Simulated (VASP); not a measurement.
# ScTa3 (Pm-3m) in VASP: single point with r2SCAN

Aim: the single point of ScTa3 with r2SCAN.

Program: VASP 6.6.1. These are calculated values, not measurements. Logs are shortened: lines on timing, memory, paths and dates and some standing lists are left out, and cuts for length are marked.

### 1 The cell of the first run

Symmetry: Pm-3m, No. 221, cubic system. Conventional cell: a = 4.257 Å, b = 4.257 Å, c = 4.257 Å, α = 90.00°, β = 90.00°, γ = 90.00°. Within 4.0 Å of Ta (site symmetry 4/mmm) lie 8 Ta at 3.01 Å and 4 Sc at 3.01 Å. Within 4.0 Å of Sc (site symmetry m-3m) lie 12 Ta at 3.01 Å.

### 2 Single point, r2SCAN

POSCAR

```
ScTa3
1.0
    4.2570511497      0.0000000000      0.0000000000
    0.0000000000      4.2570511497      0.0000000000
    0.0000000000      0.0000000000      4.2570511497
Ta Sc
3 1
Direct
    0.0000000000      0.0000000000      0.0000000000
    0.0000000000      0.5000000000      0.5000000000
    0.5000000000      0.0000000000      0.5000000000
    0.5000000000      0.5000000000      0.0000000000
```

INCAR.step1

```
PREC = Accurate
ENCUT = 520
ISMEAR = -1
SIGMA = 0.1
LREAL = False
LASPH = True
NELM = 100
NBANDS = 30
GGA = PE
ALGO = Normal
EDIFF = 1E-4
LWAVE = True
LCHARG = False
```

INCAR.step2

```
PREC = Accurate
ENCUT = 520
EDIFF = 1E-7
ISMEAR = -1
SIGMA = 0.1
LREAL = False
LASPH = True
NELM = 100
ALGO = Normal
ISIF = 2
LWAVE = False
LCHARG = True
METAGGA = R2SCAN
LMIXTAU = True
LELF = True
LVHAR = True
NBANDS = 30
ISTART = 1
```

KPOINTS

```
regular mesh
0
Gamma
  6 6 6
```

Potentials or basis: VASP PAW PBE potentials, release 64 (Ta_pv, Sc_sv).

Run with:

```bash
cat potpaw_PBE.64/Ta_pv/POTCAR potpaw_PBE.64/Sc_sv/POTCAR > POTCAR
cp INCAR.step1 INCAR
mpirun -np 1 vasp_std > vasp.out
cp INCAR.step2 INCAR
mpirun -np 1 vasp_std > vasp.out
```

OUTCAR:

```text
PREC = Accurate
   ENCUT = 520
   EDIFF = 1E-7
   ISMEAR = -1
   LREAL = False
   LASPH = True
   NELM = 100
   ISIF = 2
   METAGGA = R2SCAN
   ISTART = 1

 ion  position               nearest neighbor table
   1  0.000  0.000  0.000-   2 3.01   3 3.01   4 3.01   2 3.01   3 3.01   2 3.01   4 3.01   2 3.01
                             3 3.01   4 3.01   3 3.01   4 3.01
   2  0.000  0.500  0.500-   1 3.01   3 3.01   4 3.01   1 3.01   4 3.01   1 3.01   3 3.01   1 3.01
                             3 3.01   4 3.01   4 3.01   3 3.01
   3  0.500  0.000  0.500-   1 3.01   2 3.01   4 3.01   1 3.01   4 3.01   2 3.01   4 3.01   4 3.01
                             1 3.01   2 3.01   1 3.01   2 3.01
   4  0.500  0.500  0.000-   1 3.01   2 3.01   3 3.01   2 3.01   3 3.01   1 3.01   3 3.01   3 3.01
                             1 3.01   2 3.01   2 3.01   1 3.01

  LATTYP: Found a simple cubic cell.
 ALAT       =     4.2570511497

  Lattice vectors:

 A1 = (   4.2570511497,   0.0000000000,   0.0000000000)
 A2 = (   0.0000000000,   4.2570511497,   0.0000000000)
 A3 = (   0.0000000000,   0.0000000000,   4.2570511497)

Analysis of symmetry for initial positions (statically):
=====================================================================
 Subroutine PRICEL returns:
 Original cell was already a primitive cell.

 Routine SETGRP: Setting up the symmetry group for a
 simple cubic supercell.

 Subroutine GETGRP returns: Found 48 space group operations
 (whereof 16 operations were pure point group operations)
 out of a pool of 48 trial point group operations.

The static configuration has the point symmetry D_4h.
 The point group associated with its full space group is O_h .

Analysis of symmetry for dynamics (positions and initial velocities):
=====================================================================
 Subroutine PRICEL returns:
 Original cell was already a primitive cell.

 Routine SETGRP: Setting up the symmetry group for a
 simple cubic supercell.

 Subroutine GETGRP returns: Found 48 space group operations
 (whereof 16 operations were pure point group operations)
 out of a pool of 48 trial point group operations.

The dynamic configuration has the point symmetry D_4h.
 The point group associated with its full space group is O_h .

 Subroutine INISYM returns: Found 48 space group operations
 (whereof 16 operations are pure point group operations),
 and found     1 'primitive' translations

[... 92 lines left out ...]
   NELM   =    100;   NELMIN=  2; NELMDL=  0     # of ELM steps
   EDIFF  = 0.1E-06   stopping-criterion for ELM
   LREAL  =      F    real-space projection
   EDIFFG = 0.1E-05   stopping-criterion for IOM
   NSW    =      0    number of steps for IOM
   IBRION =     -1    ionic relax: 0-MD 1-quasi-New 2-CG
   NFREE  =      0    steps in history (QN), initial steepest desc. (CG)
   ISIF   =      2    stress and relaxation
   ISYM   =      2    0-nonsym 1-usesym 2-fastsym
   POTIM  = 0.5000    time-step for ionic-motion
   TEBEG  =    0.0;   TEEND  =   0.0 temperature during run
   PSTRESS=    0.0 pullay stress
   NELECT =      44.0000    total number of electrons
   NUPDOWN=      -1.0000    fix difference up-down
   EMIN   =  10.00;   EMAX   =-10.00  energy-range for DOS
   EFERMI =   0.00;   METHOD = LEGACY
   ISMEAR =    -1;   SIGMA  =   0.10  broadening in eV -4-tet -1-fermi 0-gaus
   EFERMI_NEDOS =   21; number of points for ismear=-14 and -15
   IALGO  =     38    algorithm
   IMIX   =      4    mixing-type and parameters
     AMIX     =   0.40;   BMIX     =  1.00
     AMIX_MAG =   1.60;   BMIX_MAG =  1.00
  volume/ion in A,a.u.               =      19.29       130.16
  Fermi-wavevector in a.u.,A,eV,Ry     =   1.357637  2.565561 25.077946  1.843177
  Thomas-Fermi vector in A             =   2.484538
   LORBIT       =      0    0 simple, 1 ext, 2 COOP (PROOUT), +10 PAW based schemes
   METAGGA = R2SCAN    functional components
   LHFCALC =     F    Hartree Fock is set to
   AEXX    =    0.0000 exact exchange contribution
   IVDW    =     0    specifies the selected vdW correction
   LEPSILON=     F    determine dielectric tensor
   LRPA    =     F    only Hartree local field effects (RPA)
 non-spin polarized calculation
  energy-cutoff  :      520.00
  volume of cell :       77.15
 maximum number of plane-waves:      2103
 NGX is ok and might be reduce to    32
   NGX = 15   NGY = 15   NGZ = 15

 number of electron      43.9999996 magnetization

 Free energy of the ion-electron system (eV)
  ---------------------------------------------------
  ext. energy  EPLUGINS =         0.00000000
  ---------------------------------------------------
  free energy    TOTEN  =      -156.02349223 eV

  energy without entropy =     -155.87441312  energy(sigma->0) =     -155.94895267

 E-fermi :   5.1617     XC(G=0): -12.9629

 val. band max:        5.1293153381   @ k =   0.5000   0.5000   0.1667
 cond. band min:       5.2588642329   @ k =   0.3333   0.3333   0.3333
 fundamental gap:      0.1295488948
 Fermi energy:         5.1616890906

 k-point     1 :       0.0000    0.0000    0.0000
  band No.  band energies     occupation
      1     -45.5501      2.00000
      2     -30.4667      2.00000
      3     -30.4667      2.00000
      4     -30.4667      2.00000
      5     -30.0684      2.00000
      6     -30.0684      2.00000
[... 649 lines left out ...]
     29       6.5543      0.00000
     30      10.8282      0.00000

------------------------ aborting loop because EDIFF is reached ----------------------------------------

  FORCE on cell =-STRESS in cart. coord.  units (eV):
  Direction    XX          YY          ZZ          XY          YZ          ZX
  --------------------------------------------------------------------------------------
  -------------------------------------------------------------------------------------
  Total        0.2259650      0.2259650      0.2259650     -0.0000000     -0.0000000     -0.0000000
  in kB        4.6927249      4.6927249      4.6927249     -0.0000000     -0.0000000     -0.0000000
  external PRESSURE =       4.6927249 kB  Pullay stress =       0.0000000 kB

 VOLUME and BASIS-vectors are now :
 -----------------------------------------------------------------------------
  energy-cutoff  :      520.00
  volume of cell :       77.15
      direct lattice vectors                 reciprocal lattice vectors
     4.257051150  0.000000000  0.000000000     0.234904389  0.000000000  0.000000000
     0.000000000  4.257051150  0.000000000     0.000000000  0.234904389  0.000000000
     0.000000000  0.000000000  4.257051150     0.000000000  0.000000000  0.234904389

 POSITION                                       TOTAL-FORCE (eV/Angst)
 -----------------------------------------------------------------------------------
      0.00000      0.00000      0.00000         0.000000      0.000000      0.000000
      0.00000      2.12853      2.12853         0.000000      0.000000      0.000000
      2.12853      0.00000      2.12853         0.000000      0.000000      0.000000
      2.12853      2.12853      0.00000         0.000000      0.000000      0.000000
 -----------------------------------------------------------------------------------
    total drift:                                0.000000     -0.000000     -0.000000

  FREE ENERGIE OF THE ION-ELECTRON SYSTEM (eV)
  ---------------------------------------------------
  free  energy   TOTEN  =      -156.0234922300 eV

  energy  without entropy=     -155.8744131153  energy(sigma->0) =     -155.94895267
```

OSZICAR.step1:

```text
N       E                     dE             d eps       ncg     rms          rms(c)
DAV:   1     0.495353122879E+03    0.49535E+03   -0.23443E+04  1200   0.155E+03
DAV:   2    -0.155603121260E+02   -0.51091E+03   -0.50336E+03  1216   0.502E+02
DAV:   3    -0.414328712093E+02   -0.25873E+02   -0.23705E+02  1702   0.107E+02
DAV:   4    -0.427167496154E+02   -0.12839E+01   -0.12389E+01  1742   0.220E+01
DAV:   5    -0.427506069636E+02   -0.33857E-01   -0.33699E-01  1538   0.292E+00    0.208E+01
DAV:   6    -0.411037145246E+02    0.16469E+01   -0.26174E+00  1676   0.148E+01    0.970E+00
DAV:   7    -0.406821829352E+02    0.42153E+00   -0.14619E+00  1484   0.786E+00    0.108E+00
DAV:   8    -0.406645482637E+02    0.17635E-01   -0.11014E-01  1882   0.242E+00    0.619E-01
DAV:   9    -0.406612673904E+02    0.32809E-02   -0.17250E-02  1584   0.125E+00    0.191E-01
DAV:  10    -0.406609693166E+02    0.29807E-03   -0.41554E-03  1812   0.567E-01    0.101E-01
DAV:  11    -0.406609102999E+02    0.59017E-04   -0.49324E-04  1478   0.180E-01
   1 F= -.40660910E+02 E0= -.40578896E+02  d E =-.164028E+00
```

Run time: 78 s. Hardware: 1 thread of Intel Xeon Platinum 8488C (Sapphire Rapids), shared host; peak memory 0.21 GiB.

What came out:

| Quantity | Value |
| --- | --- |
| Free energy | -156.0235 eV |
| Pressure | 0.5 GPa |
| Band gap on the k mesh | zero (band 22 reaches 6.37 eV, above the bottom of band 23 at 4.57 eV) |

Caveat: the PAW data sets were made with another functional, which shifts forces and pressure a little; spin-orbit coupling is left out, which moves the levels of the heavy elements.
